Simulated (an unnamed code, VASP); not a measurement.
# Cross-check of TlHg2 between VASP and the unnamed code, part 2 of 2

One calculation is typed for both programs; each brings its own data sets. How far apart do they land? The cell is generated by rule, not measured, and may not be a known phase. The two relaxations start from unlike cells of this crystal (the structure described is the unnamed code's start), so only their ends are compared.

VASP 6.6.1 and the unnamed code.

So far: The structure; VASP: relaxation of cell and atoms, PBEsol.

The structure was built from a prototype and need not be the compound's stable phase.

**3. The unnamed code: relaxation of cell and atoms, PBEsol**

Level of this step: the unnamed code beside VASP: Kohn-Sham DFT, plane waves, PBEsol (unnamed code).

The unnamed code runs on its default PAW (the set named soft_2) files.

Its own start cell and the same functional, mesh and smearing now go to the unnamed code, which takes its cutoff from its data sets.

File input.yaml:

```yaml
crystal:
  lattice:
    - [-5.3096746926, 3.1993e-06, 0.0]
    - [-2.654840117, -4.59831157, -3.1129072841]
    - [-2.654840117, -4.59831157, 3.1129072841]
  atoms:
    - { symbol: Tl, position: [-0.0152229736, 0.0152229736, 0.0152229736] }
    - { symbol: Tl, position: [0.0152229736, 0.4847770264, 0.4847770264] }
    - { symbol: Hg, position: [0.3333333333, 0.9113792435, 0.4219540899] }
    - { symbol: Hg, position: [0.3333333333, 0.4219540899, 0.9113792435] }
    - { symbol: Hg, position: [0.6666666667, 0.0780459101, 0.5886207565] }
    - { symbol: Hg, position: [0.6666666667, 0.5886207565, 0.0780459101] }
kpoints:
  mp_grid: { grid: [6, 6, 6] }
hamiltonian:
  xc: pbesol
scf:
  occupations: { method: methfessel_paxton, width: 0.15 }
output:
  forces: true
  stress: true
  eigenvalues: true
relax:
  adjacent_minimum: "off"
  f_tol: 0.002
  max_steps: 120
  cell: { stress_tol: 0.03 }
```

Run with:

```
dft run input.yaml --threads 8 --pin off --max-ram 14336MiB --backend cpu --events-out ev --progress --plain --runs-dir out
```

Numbers of over 12 decimals in the logs are rounded to 6 here.

Log:

```text
Engine: dft, aarch64-unknown-linux-gnu
Pseudopotentials: kind: paw
Pseudopotential: Tl, paw, valence charge 13, recommended cutoff 420 eV (normal), Tl.paw
Pseudopotential: Hg, paw, valence charge 20, recommended cutoff 420 eV (normal), Hg.paw
Functional definition: PBEsol
  exchange = pbesol_x
  correlation = pbesol_c
Crystal: 6 atoms, lattice volume = 152.007 Å³
Basis set: ecut = 420 eV, 2969 PW (Γ), exchange–correlation on 72×90×90 points (8 copies of the dense FFT grid, shifted against one another)
Bands: 64, of which v1, the nominal top of the filled ones, is band 53 counted from 1 (52 counted from 0)
Symmetry: 8 space group operations
Space group: Imma (ITA 74), of the structure as read, at distance tolerance 5.3e-5 Å
k-points: 46 of 216
Non-local potential: Tl, projectors of the file, l = 0: 2, l = 1: 2, l = 2: 2, l = 3: 1
Non-local potential: Hg, projectors of the file, l = 0: 3, l = 1: 2, l = 2: 2, l = 3: 1
PAW form: soft (Blöchl's): semilocal exchange-correlation on the pseudo side does not see the compensation charge
PAW frozen core: Tl, regenerated for the run's functional, and the local potential with it (the file was generated under x = pbe(κ = 0.804, μ = 0.219515), c = pbe(β = 0.066725))
PAW frozen core: Hg, regenerated for the run's functional, and the local potential with it (the file was generated under x = pbe(κ = 0.804, μ = 0.219515), c = pbe(β = 0.066725))
PAW one-centre angular grid: Tl, 590 points (default); XC on 64 Gauss nodes
PAW one-centre angular grid: Hg, 590 points (default); XC on 64 Gauss nodes
Initial density: superposition of atomic densities (neutral atoms: chi_scale 0, normalization atom), corrected by the library's trained network
Initial wavefunctions: pseudopotential atomic-orbital guess
Functional: x = pbesol(κ = 0.804, μ = 0.123457), c = pbesol(β = 0.046)
SCF iter   1: F=—  HF=-77263.426718 eV  |F-HF|=—  |Δ(HF+E_count)|=         —  Δρ=2.94e-3  dr2=1.85e-2  ethr=1.77e-3  ⟨swp⟩=7.0  Hψ=10401  notcnv=0  defer=16
preconditioner: auto → Kerker (q_TF=auto, 2.569 Å⁻¹)  [metal: Δε(μ)=0.033 eV  Ē_g=11.623 eV  σ=0.150 eV  W_gap=0.18  n_scr=46 (ndim 8)  ℏωp=25.9 eV  f_vac=0.000  D(μ)=2.46/eV (n_scr^D=14)]
SCF iter   2: F=—  HF=-77263.424787 eV  |F-HF|=—  |Δ(HF+E_count)|=   1.93e-3  S|Δr|=    0.00e0  Δρ=1.62e-3  dr2=6.05e-3  ethr=1.75e-5  ⟨swp⟩=2.2  Hψ=4784  notcnv=0  defer=17
SCF iter   3: F=—  HF=-77263.422988 eV  |F-HF|=—  |Δ(HF+E_count)|=   1.80e-3  S|Δr|=    0.00e0  Δρ=4.70e-4  dr2=5.88e-4  ethr=5.71e-6  ⟨swp⟩=2.0  Hψ=4400  notcnv=0  defer=17
SCF iter   4: F=—  HF=-77263.422878 eV  |F-HF|=—  |Δ(HF+E_count)|=   1.09e-4  S|Δr|=    0.00e0  Δρ=1.12e-4  dr2=5.14e-5  ethr=5.55e-7  ⟨swp⟩=2.0  Hψ=3076  notcnv=0  defer=17
SCF iter   5: F=—  HF=-77263.423040 eV  |F-HF|=—  |Δ(HF+E_count)|=   1.61e-4  S|Δr|=    0.00e0  Δρ=4.13e-5  dr2=3.35e-6  ethr=4.85e-8  ⟨swp⟩=2.0  Hψ=3189  notcnv=0  defer=17
SCF iter   6: F=—  HF=-77263.423039 eV  |F-HF|=—  |Δ(HF+E_count)|=   4.80e-7  S|Δr|=    0.00e0  Δρ=1.48e-5  dr2=4.17e-7  ethr=3.16e-9  ⟨swp⟩=2.0  Hψ=4016  notcnv=0  defer=17
SCF iter   7: F=-77263.423039 eV  HF=-77263.423039 eV  |F-HF|=1.35e-8  |Δ(HF+E_count)|=   7.08e-8  S|Δr|=    0.00e0  Δρ=4.12e-6  dr2=3.56e-8  ethr=9.43e-11  ⟨swp⟩=8.9  Hψ=12268  notcnv=0
SCF 1 converged in 7 iterations: F = -77263.423039 eV  dr2 = 3.56e-8
  greatest PAW one-centre occupation: 1.000 electrons in one spin orbital (limit 2), on the Hg atom at site 5 (counted from 0), in its partial waves of l = 0
relax step   1: F+E_penalty+E_count = -77263.42303912 eV  Δ(F+E_penalty+E_count) = +0.000e0 eV  max|allowed force component| = 1.967e-2 eV/Å  Δτ_max = 0.0000 Å  P = +0.200 GPa  Ω = 152.007 Å³  (7 SCF iters, dr2 threshold 1.00e-7 eV, accepted)
[...]
relax step  22: F+E_penalty+E_count = -77263.51583428 eV  Δ(F+E_penalty+E_count) = -1.085e-5 eV  max|allowed force component| = 2.039e-4 eV/Å  Δτ_max = 0.0009 Å  P = +0.004 GPa  Ω = 154.186 Å³  energy of the carried Pulay correction = -2.163e-5 eV  (5 SCF iters, dr2 threshold 7.71e-9 eV, accepted)
[...]
relax step  23: F+E_penalty+E_count = -77263.51585632 eV  Δ(F+E_penalty+E_count) = -2.204e-5 eV  max|allowed force component| = 2.090e-4 eV/Å  Δτ_max = 0.0000 Å  P = +0.004 GPa  Ω = 154.186 Å³  stress off target by 1.03e-2 GPa  SCF on the basis re-selected at this cell (its energy is not comparable with the rows above)  (3 SCF iters)
basis re-selected at this cell: Δ(F+E_penalty+E_count) = -2.204e-5 eV, ΔP = -0.000 GPa vs the last step (what re-selecting the basis moved, of the pressure what is left beyond the Pulay correction that the steps carried, after the strain that the cell walked since its last selection, with what the two solves' SCF thresholds leave and, on support functions, any second-order correction that the steps lacked; it is no m [...]
SCF converged after 3 iterations
Stability not checked: this state was not tested for a lower state beside it, because cold or Methfessel-Paxton smearing, or corrected tetrahedra, fill the levels in a way that the test cannot read (fill_not_monotonic; see scf.lower_state_search)
Free energy (F): -77263.515856 eV
Harris-Foulkes:  -77263.515856 eV  (|F-HF|=0.00e0)
Internal energy: -77263.521316 eV  (E = F + TS)
E sigma→0 (E₀):  -77263.517221 eV
Entropy (-TS):   0.005459 eV (0.910 meV/atom)
Fermi energy:    12.844411 eV
--- Per-component energies (eV) ---
  E_band       = -1643.300162
  E_kinetic    = 3084.681107
  E_local      = -12810.867402  (includes V_loc(G=0)·N_el)
  E_nonlocal   = 941.689034
  E_hartree    = 5399.074022
  E_xc         = -1335.000270
  E_vxc        = -1333.129447  (∫ρ·V_xc dr)
  E_paw        = -59237.258273  (= ΣΔE_a)
  E_vpaw       = -2323.824961  (= ΣTr[D̂ρ^β])
  E_aug_tail   = 0.003630  (compensation charges beyond the density's cutoff)
  E_ewald      = -13307.234298
  E_core_change = 1.391135  (= ΣΔE_core)
  E_smearing   = 0.005459  (= −TS)
  E_closure    = -0.000000  (closes the sum)
  Σ components = -77263.515856   (vs F -77263.515856, Δ=0.00e0)
--- Forces (eV/Å), atoms counted from 1 ---
  atom   1  Tl    -0.00000000    -0.00020904     0.00000000
  atom   2  Tl     0.00000000     0.00020904     0.00000000
  atom   3  Hg    -0.00000000    -0.00004018    -0.00003245
  atom   4  Hg    -0.00000000    -0.00004018     0.00003245
  atom   5  Hg     0.00000000     0.00004018    -0.00003245
  atom   6  Hg     0.00000000     0.00004018     0.00003245
  max |Σ_I F_I| component: 1.73e-18 eV/Å
--- Stress (GPa, compression-positive) ---
        0.003760      -0.000000      -0.000000
       -0.000000      -0.003285      -0.000000
       -0.000000      -0.000000       0.010303
  P = ⅓ Tr σ = 0.0036 GPa (0.036 kbar)
--- Band table (eV; the first three rows and the last of 46) ---
  k-point 0: bands = [... 49 lower, 9.7263, 9.9438, 11.5534, 12.3690, 14.0328, 14.0678, 14.2062, 14.4151, ... 7 higher]
  k-point 1: bands = [... 49 lower, 10.0517, 10.3057, 12.0285, 12.4002, 13.5301, 14.0795, 14.1394, 14.4261, ... 7 higher]
  k-point 2: bands = [... 49 lower, 9.8965, 10.8564, 11.6972, 13.1910, 13.2360, 13.6803, 14.4730, 15.1657, ... 7 higher]
  k-point 45: bands = [... 49 lower, 8.3473, 10.6011, 10.6725, 11.6377, 13.0813, 13.7886, 13.8962, 16.7236, ... 7 higher]
--- Relaxed structure (21 steps of the walk, 17 accepted, 2 SCFs on fresh bases) ---
  F+E_penalty+E_count = -77263.51585632 eV   max|allowed force component| = 2.090e-4 eV/Å   (the final SCF, on the basis selected at the relaxed cell)
  cell:  # Å, volume = 154.1861 Å³
    - [-5.007158, 3.0170344149903e-6, 0.0]
    - [-2.503582, -4.518635, -3.407348]
    - [-2.503582, -4.518635, 3.407348]
  atoms:
    - { symbol: Tl, position: [-0.025566, 0.025566, 0.025566] }
    - { symbol: Tl, position: [0.025566, 0.474434, 0.474434] }
    - { symbol: Hg, position: [0.335630, 0.894653, 0.434087] }
    - { symbol: Hg, position: [0.335630, 0.434087, 0.894653] }
    - { symbol: Hg, position: [0.664370, 0.065913, 0.605347] }
    - { symbol: Hg, position: [0.664370, 0.605347, 0.065913] }
```

Run time: 57 s. Hardware: 8 threads of Arm Neoverse V2, shared host; peak memory 0.9 GiB.

In the SCF lines HF is the Harris–Foulkes energy and dr2 the Hartree energy of the density residual, in eV; the loop may stop once dr2 is under the threshold and the program's other checks hold. Hψ counts applications of the Hamiltonian.

**4. Differences**

Known differences besides the potentials themselves: the data sets hold 106 valence electrons in the unnamed code (on its default PAW (the set named soft_2) files) and 74 in VASP; the cutoff is 420 eV in the unnamed code and 500 eV in VASP; the unnamed code makes its cores anew for this functional, VASP keeps those of its PBE data sets; the unnamed code adds a Pulay correction to the stress that steers its cell, VASP none. Total energies have different zeros and are not compared.

Compared:

| quantity | unnamed code | VASP | difference |
| --- | --- | --- | --- |
| volume (Å³) | 154.19 | 154.77 | -0.38 % |
| edge a after relaxation, in the typed setting (Å) | 5.007 | 5.019 | -0.25 % |
| edge b after relaxation, in the typed setting (Å) | 6.188 | 6.196 | -0.12 % |

**5. What came out**

```json
{"difference in volume (relaxation of cell and atoms, PBEsol)": "-0.38 %"}
```

**Reading.** The difference in volume is -0.38 % (relaxation of cell and atoms, PBEsol), within the 1.2 % picked in this series as the mark of a large difference, as far as the stopping tolerances let one tell. The data sets hold unlike numbers of valence electrons (106 in the unnamed code and 74 in VASP), so part of the differences may come from the potentials. How closely two codes agree says nothing of how well the functional describes the real material.

[Lines on the potential files, build, host, timing and source positions are cut from VASP's logs without a mark.]

[Logs are printed without paths, hosts, clocks, repeated set-up lines and the standing remarks that a program may print on its own settings, such as how far it seeks lower states.]

[Hosts, paths, dates, database ids (printed as entryN), source tags and the programs' standing remarks are cut or masked in the printed files.]

[VASP runs that did not converge can be left out without a line of their own.]
